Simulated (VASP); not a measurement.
# Li36NO in VASP: single point with PBEsol

Aim: the single point of Li36NO with PBEsol.

All numbers are computed with VASP 6.6.1; they aren't measurements. Logs are shortened: lines on timing, memory, paths and dates and some standing lists are left out, and cuts for length are marked.

### 1 The cell of the first run

The cell holds a slab with vacuum, 38 atoms: a = 9.067 Å, b = 9.067 Å, c = 27.450 Å, α = 90.00°, β = 90.00°, γ = 70.53°.

### 2 Single point, PBEsol

Input file INCAR:

```
SYSTEM = Li36NO
PREC = Accurate
ENCUT = 520
EDIFF = 1E-6
ISMEAR = -1
SIGMA = 0.1
LREAL = Auto
LASPH = .True.
NELM = 100
ALGO = Normal
ISIF = 2
LWAVE = .False.
LCHARG = .True.
LDIPOL = .True.
IDIPOL = 3
DIPOL = 0.5 0.5 0.466
GGA = PS
LVHAR = .True.
LVACPOTAV = .True.
NBANDS = 84
KPAR = 4
```

Input file KPOINTS:

```
regular mesh
0
Gamma
  4 4 1
  0 0 0
```

Input file POSCAR:

```
Li36NO
1.0
    7.4034079989     -5.2350000000      0.0000000000
    7.4034079989      5.2350000000      0.0000000000
    0.0000000000      0.0000000000     27.4504660204
Li N O
36 1 1
Direct
    0.0000000000      0.0000000000      0.3278632863
    0.1666666667      0.1666666667      0.4177634965
   -0.0185398041     -0.0185398041      0.5045092024
    0.1185809383      0.1185809383      0.5947699037
    0.0000000000      0.3333333333      0.3278632863
    0.1666666667      0.5000000000      0.4177634965
    0.0297802390      0.3024550224      0.5136904114
    0.1204553862      0.4365424336      0.5878158898
    0.0000000000      0.6666666667      0.3278632863
    0.1666666667      0.8333333333      0.4177634965
   -0.0254979657      0.6533938923      0.5038289540
    0.1112932994      0.7885465954      0.5894880313
    0.3333333333      0.0000000000      0.3278632863
    0.5000000000      0.1666666667      0.4177634965
    0.3024550224      0.0297802390      0.5136904114
    0.4365424336      0.1204553862      0.5878158898
    0.3333333333      0.3333333333      0.3278632863
    0.5000000000      0.5000000000      0.4177634965
    0.3241363797      0.3241363797      0.5075631014
    0.4389751863      0.4389751863      0.5842457823
    0.3333333333      0.6666666667      0.3278632863
    0.5000000000      0.8333333333      0.4177634965
    0.3130116909      0.6760984905      0.5029324691
    0.4579440519      0.7748752586      0.5893505847
    0.6666666667      0.0000000000      0.3278632863
    0.8333333333      0.1666666667      0.4177634965
    0.6533938923     -0.0254979657      0.5038289540
    0.7885465954      0.1112932994      0.5894880313
    0.6666666667      0.3333333333      0.3278632863
    0.8333333333      0.5000000000      0.4177634965
    0.6760984905      0.3130116909      0.5029324691
    0.7748752586      0.4579440519      0.5893505847
    0.6666666667      0.6666666667      0.3278632863
    0.8333333333      0.8333333333      0.4177634965
    0.6485295592      0.6485295592      0.5045727744
    0.7854355675      0.7854355675      0.5893337717
    0.2261878679      0.2261878679      0.5564134451
    0.3210151521      0.3210151521      0.5756979008
```

Potentials or basis: VASP PAW PBE potentials, release 64 (Li_sv, N, O).

Run with:

```console
cat potpaw_PBE.64/Li_sv/POTCAR potpaw_PBE.64/N/POTCAR potpaw_PBE.64/O/POTCAR > POTCAR
mpirun -np 4 vasp_std > vasp.out
```

OUTCAR:

```text
SYSTEM = Li36NO
   PREC = Accurate
   ENCUT = 520
   EDIFF = 1E-6
   ISMEAR = -1
   LREAL = Auto
   LASPH = .True.
   NELM = 100
   ISIF = 2
   GGA = PS

 ion  position               nearest neighbor table
   1  0.000  0.000  0.328-
   2  0.167  0.167  0.418-
   3  0.981  0.981  0.505-
   4  0.119  0.119  0.595-  37 1.91
   5  0.000  0.333  0.328-
   6  0.167  0.500  0.418-
   7  0.030  0.302  0.514-  37 2.05
   8  0.120  0.437  0.588-  38 1.80  37 2.02
   9  0.000  0.667  0.328-
  10  0.167  0.833  0.418-
  11  0.975  0.653  0.504-
  12  0.111  0.789  0.589-
  13  0.333  0.000  0.328-
  14  0.500  0.167  0.418-
  15  0.302  0.030  0.514-  37 2.05
  16  0.437  0.120  0.588-  38 1.80  37 2.02
  17  0.333  0.333  0.328-
  18  0.500  0.500  0.418-
  19  0.324  0.324  0.508-  38 1.87  37 1.98
  20  0.439  0.439  0.584-  38 1.76
  21  0.333  0.667  0.328-
  22  0.500  0.833  0.418-
  23  0.313  0.676  0.503-
  24  0.458  0.775  0.589-
  25  0.667  0.000  0.328-
  26  0.833  0.167  0.418-
[... 8 lines left out ...]
  35  0.649  0.649  0.505-
  36  0.785  0.785  0.589-
  37  0.226  0.226  0.556-  38 1.50   4 1.91  19 1.98   8 2.02  16 2.02  15 2.05   7 2.05
  38  0.321  0.321  0.576-  37 1.50  20 1.76   8 1.80  16 1.80  19 1.87

  LATTYP: Found a base centered orthorhombic cell.
 ALAT       =    10.4700000000
 B/A-ratio  =     1.4142135623
 C/A-ratio  =     2.6218210144

  Lattice vectors:

 A1 = (  -7.4034079989,  -5.2350000000,   0.0000000000)
 A2 = (   7.4034079989,  -5.2350000000,   0.0000000000)
 A3 = (   0.0000000000,   0.0000000000,  27.4504660204)

Analysis of symmetry for initial positions (statically):
=====================================================================
 Subroutine PRICEL returns:
 Original cell was already a primitive cell.

 Routine SETGRP: Setting up the symmetry group for a
 base centered orthorhombic supercell.

 Subroutine GETGRP returns: Found  2 space group operations
 (whereof  2 operations were pure point group operations)
 out of a pool of  8 trial point group operations.

The static configuration has the point symmetry C_1h.

Analysis of symmetry for dynamics (positions and initial velocities):
=====================================================================
 Subroutine PRICEL returns:
 Original cell was already a primitive cell.

 Routine SETGRP: Setting up the symmetry group for a
 base centered orthorhombic supercell.

 Subroutine GETGRP returns: Found  2 space group operations
 (whereof  2 operations were pure point group operations)
 out of a pool of  8 trial point group operations.

The dynamic configuration has the point symmetry C_1h.

 Subroutine INISYM returns: Found  2 space group operations
 (whereof  2 operations are pure point group operations),
 and found     1 'primitive' translations

----------------------------------------------------------------------------------------

                                     Primitive cell

  volume of cell :    2127.7867

  direct lattice vectors                    reciprocal lattice vectors
     7.403407999 -5.235000000  0.000000000     0.067536464 -0.095510984  0.000000000
     7.403407999  5.235000000  0.000000000     0.067536464  0.095510984  0.000000000
     0.000000000  0.000000000 27.450466020     0.000000000  0.000000000  0.036429254

  length of vectors
     9.067285978  9.067285978 27.450466020     0.116976588  0.116976588  0.036429254

  position of ions in fractional coordinates (direct lattice)
     0.000000000  0.000000000  0.327863286
     0.166666667  0.166666667  0.417763497
     0.981460196  0.981460196  0.504509202
     0.118580938  0.118580938  0.594769904
     0.000000000  0.333333333  0.327863286
     0.166666667  0.500000000  0.417763497
[... 30 lines left out ...]
     0.226187868  0.226187868  0.556413445
     0.321015152  0.321015152  0.575697901

  ion indices of the primitive-cell ions
   primitive index   ion index
                 1           1
                 2           2
                 3           3
                 4           4
                 5           5
                 6           6
[... 30 lines left out ...]
                37          37
                38          38

----------------------------------------------------------------------------------------

 KPOINTS: regular mesh

Automatic generation of k-mesh.
 Grid dimensions read from file:
 generate k-points for:    4    4    1

 Generating k-lattice:

  Cartesian coordinates                     Fractional coordinates (reciprocal lattice)
     0.016884116 -0.023877746  0.000000000     0.250000000  0.000000000  0.000000000
     0.016884116  0.023877746  0.000000000     0.000000000  0.250000000  0.000000000
     0.000000000  0.000000000  0.036429254     0.000000000  0.000000000  1.000000000

  Length of vectors
     0.029244147  0.029244147  0.036429254

  Shift w.r.t. Gamma in fractional coordinates (k-lattice)
     0.000000000  0.000000000  0.000000000

 Subroutine IBZKPT returns following result:
 ===========================================

 Found      7 irreducible k-points:

 Following reciprocal coordinates:
            Coordinates               Weight
  0.000000  0.000000  0.000000      1.000000
  0.250000 -0.000000  0.000000      4.000000
  0.500000 -0.000000  0.000000      2.000000
  0.250000  0.250000  0.000000      2.000000
  0.500000  0.250000  0.000000      4.000000
 -0.250000  0.250000  0.000000      2.000000
  0.500000  0.500000  0.000000      1.000000
   k-points           NKPTS =      7   k-points in BZ     NKDIM =      7   number of bands    NBANDS=     84
   number of dos      NEDOS =    301   number of ions     NIONS =     38
   total plane-waves  NPLWV = ******
   dimension x,y,z NGX =    70 NGY =   70 NGZ =  210
   dimension x,y,z NGXF=   140 NGYF=  140 NGZF=  420
   ions per type =              36   1   1
   NGX,Y,Z   is equivalent  to a cutoff of  12.83, 12.83, 12.72 a.u.
   NGXF,Y,Z  is equivalent  to a cutoff of  25.67, 25.67, 25.44 a.u.
 SYSTEM =  Li36NO
   PREC   = accura    normal or accurate (medium, high low for compatibility)
   ISTART =      0    job   : 0-new  1-cont  2-samecut
   ICHARG =      2    charge: 1-file 2-atom 10-const
   ISPIN  =      1    spin polarized calculation?
   LNONCOLLINEAR =      F non collinear calculations
   LSORBIT =      F    spin-orbit coupling
   LASPH  =      T    aspherical Exc in radial PAW
   ENCUT  =  520.0 eV  38.22 Ry    6.18 a.u.  16.86 16.86 51.04*2*pi/ulx,y,z
   NELM   =    100;   NELMIN=  2; NELMDL= -5     # of ELM steps
   EDIFF  = 0.1E-05   stopping-criterion for ELM
   LREAL  =      T    real-space projection
   EDIFFG = 0.1E-04   stopping-criterion for IOM
   NSW    =      0    number of steps for IOM
   IBRION =     -1    ionic relax: 0-MD 1-quasi-New 2-CG
   NFREE  =      0    steps in history (QN), initial steepest desc. (CG)
   ISIF   =      2    stress and relaxation
   ISYM   =      2    0-nonsym 1-usesym 2-fastsym
   POTIM  = 0.5000    time-step for ionic-motion
   TEBEG  =    0.0;   TEEND  =   0.0 temperature during run
   PSTRESS=    0.0 pullay stress
   NELECT =     119.0000    total number of electrons
   NUPDOWN=      -1.0000    fix difference up-down
   EMIN   =  10.00;   EMAX   =-10.00  energy-range for DOS
   EFERMI =   0.00;   METHOD = LEGACY
   ISMEAR =    -1;   SIGMA  =   0.10  broadening in eV -4-tet -1-fermi 0-gaus
   EFERMI_NEDOS =   21; number of points for ismear=-14 and -15
   IALGO  =     38    algorithm
   IMIX   =      4    mixing-type and parameters
     AMIX     =   0.40;   BMIX     =  1.00
     AMIX_MAG =   1.60;   BMIX_MAG =  1.00
  volume/ion in A,a.u.               =      55.99       377.87
  Fermi-wavevector in a.u.,A,eV,Ry     =   0.626058  1.183078  5.332782  0.391948
  Thomas-Fermi vector in A             =   1.687179
   LORBIT       =      0    0 simple, 1 ext, 2 COOP (PROOUT), +10 PAW based schemes
   GGA     = PS    functional components
   LHFCALC =     F    Hartree Fock is set to
   AEXX    =    0.0000 exact exchange contribution
   IVDW    =     0    specifies the selected vdW correction
   LEPSILON=     F    determine dielectric tensor
   LRPA    =     F    only Hartree local field effects (RPA)
 non-spin polarized calculation
  energy-cutoff  :      520.00
  volume of cell :     2127.79
 maximum number of plane-waves:     57367
 NGX is ok and might be reduce to    70
   NGX = 33   NGY = 33   NGZ =103

 dipolmoment           0.000000      0.000000      0.004417 electrons x Angstroem

 number of electron     119.0000071 magnetization

 dipolmoment           0.000000      0.000000     -0.100644 electrons x Angstroem

 Free energy of the ion-electron system (eV)
  ---------------------------------------------------
  ext. energy  EPLUGINS =         0.00000000
  ---------------------------------------------------
  free energy    TOTEN  =       -83.74817610 eV

  energy without entropy =      -83.11254137  energy(sigma->0) =      -83.43035874

 E-fermi :  -1.7295     XC(G=0):  -3.0839

 val. band max:       -1.7435344977   @ k =  -0.2500   0.2500   0.0000
 cond. band min:      -1.7233487555   @ k =   0.5000  -0.0000   0.0000
 fundamental gap:      0.0201857422
 Fermi energy:        -1.7295248839

 k-point     1 :       0.0000    0.0000    0.0000
  band No.  band energies     occupation
      1     -48.2018      2.00000
      2     -48.2005      2.00000
      3     -48.1852      2.00000
      4     -48.1805      2.00000
      5     -48.1790      2.00000
      6     -48.1759      2.00000
[... 63 lines left out ...]
     70      -0.5085      0.00001
     71      -0.4970      0.00001

 k-point     2 :       0.2500   -0.0000    0.0000
  band No.  band energies     occupation
      1     -48.2017      2.00000
      2     -48.2004      2.00000
      3     -48.1848      2.00000
      4     -48.1808      2.00000
      5     -48.1793      2.00000
      6     -48.1758      2.00000
[... 63 lines left out ...]
     70      -0.5615      0.00002
     71      -0.4700      0.00001

 k-point     3 :       0.5000   -0.0000    0.0000
  band No.  band energies     occupation
      1     -48.2017      2.00000
      2     -48.2004      2.00000
      3     -48.1844      2.00000
      4     -48.1814      2.00000
      5     -48.1793      2.00000
      6     -48.1759      2.00000
[... 285 lines left out ...]
     70      -0.8890      0.00045
     71      -0.8434      0.00028

 k-point     7 :       0.5000    0.5000    0.0000
  band No.  band energies     occupation
      1     -48.2017      2.00000
      2     -48.2005      2.00000
      3     -48.1836      2.00000
      4     -48.1809      2.00000
      5     -48.1808      2.00000
      6     -48.1758      2.00000
[... 63 lines left out ...]
     70      -0.7859      0.00016
     71      -0.6860      0.00006
 [bands above 71 left out]

------------------------ aborting loop because EDIFF is reached ----------------------------------------

  FORCE on cell =-STRESS in cart. coord.  units (eV):
  Direction    XX          YY          ZZ          XY          YZ          ZX
  --------------------------------------------------------------------------------------
  -------------------------------------------------------------------------------------
  Total       -0.3409364     -3.4603778     -2.5395800      0.0000000      0.0000000      0.0449002
  in kB       -0.2567177     -2.6055896     -1.9122488      0.0000000      0.0000000      0.0338089
  external PRESSURE =      -1.5915187 kB  Pullay stress =       0.0000000 kB

 VOLUME and BASIS-vectors are now :
 -----------------------------------------------------------------------------
  energy-cutoff  :      520.00
  volume of cell :     2127.79
      direct lattice vectors                 reciprocal lattice vectors
     7.403407999 -5.235000000  0.000000000     0.067536464 -0.095510984  0.000000000
     7.403407999  5.235000000  0.000000000     0.067536464  0.095510984  0.000000000
     0.000000000  0.000000000 27.450466020     0.000000000  0.000000000  0.036429254

 POSITION                                       TOTAL-FORCE (eV/Angst)
 -----------------------------------------------------------------------------------
      0.00000      0.00000      9.00000         0.000687     -0.000000      0.093721
      2.46780      0.00000     11.46780        -0.029549     -0.000000     -0.125116
     14.53230      0.00000     13.84901        -0.003613     -0.000000      0.000838
      1.75581      0.00000     16.32671        -0.018943     -0.000000      0.014061
      2.46780      1.74500      9.00000         0.002766      0.002379      0.093097
      4.93561      1.74500     11.46780         0.043461      0.010125     -0.112545
[... 30 lines left out ...]
      3.34912      0.00000     15.27381        -0.134806     -0.000000     -0.050380
      4.75321      0.00000     15.80318         0.119348     -0.000000      0.028234
 -----------------------------------------------------------------------------------
    total drift:                                0.010177     -0.000000      0.034630

  FREE ENERGIE OF THE ION-ELECTRON SYSTEM (eV)
  ---------------------------------------------------
  free  energy   TOTEN  =       -83.7481760987 eV

  energy  without entropy=      -83.1125413749  energy(sigma->0) =      -83.43035874

 vacuum level on the upper side and lower side of the slab         1.363         1.598
```

Run time: 25 min. Hardware: 4 MPI ranks of Intel Xeon Platinum 8375C at 2.90GHz (Ice Lake), shared host; peak memory 2.2 GiB.

What came out:

```
Free energy            : -83.7482 eV
Largest force          : 0.149 eV/Å
Band gap on the k mesh : zero (an odd number of electrons rules out a gap without spin polarisation)
```

Forces on the atoms (eV/Å):
```
Li   0.001  0.000  0.094
Li  -0.030  0.000 -0.125
Li  -0.004  0.000  0.001
Li  -0.019  0.000  0.014
Li   0.003  0.002  0.093
Li   0.043  0.010 -0.113
Li  -0.003  0.006 -0.006
Li  -0.005  0.059  0.021
Li  -0.007  0.005  0.096
Li   0.016  0.066 -0.133
Li   0.000 -0.003  0.000
Li  -0.001  0.004  0.002
Li   0.003 -0.002  0.093
Li   0.043 -0.010 -0.113
Li  -0.003 -0.006 -0.006
Li  -0.005 -0.059  0.021
Li  -0.009  0.000  0.085
Li  -0.056  0.000 -0.082
Li   0.019  0.000 -0.034
Li   0.041  0.000  0.012
Li   0.005  0.005  0.093
Li  -0.022  0.064 -0.014
Li  -0.002  0.000 -0.002
Li   0.001  0.000  0.003
Li  -0.007 -0.005  0.096
Li   0.016 -0.066 -0.133
Li   0.000  0.003  0.000
Li  -0.001 -0.004  0.002
Li   0.005 -0.005  0.093
Li  -0.022 -0.064 -0.014
Li  -0.002  0.000 -0.002
Li   0.001  0.000  0.003
Li   0.004  0.000  0.111
Li   0.012  0.000 -0.142
Li  -0.001  0.000  0.002
Li   0.000  0.000  0.004
N   -0.135  0.000 -0.050
O    0.119  0.000  0.028
```

Caveat: the cutoff is under 1.25 times the usual one of these potentials, so pressure, stress and relaxed cells hold a basis-set (Pulay) error; the PAW data sets were made with another functional, which shifts forces and pressure a little.

The gap in the log of VASP goes by the Fermi energy; the results here count the filled bands.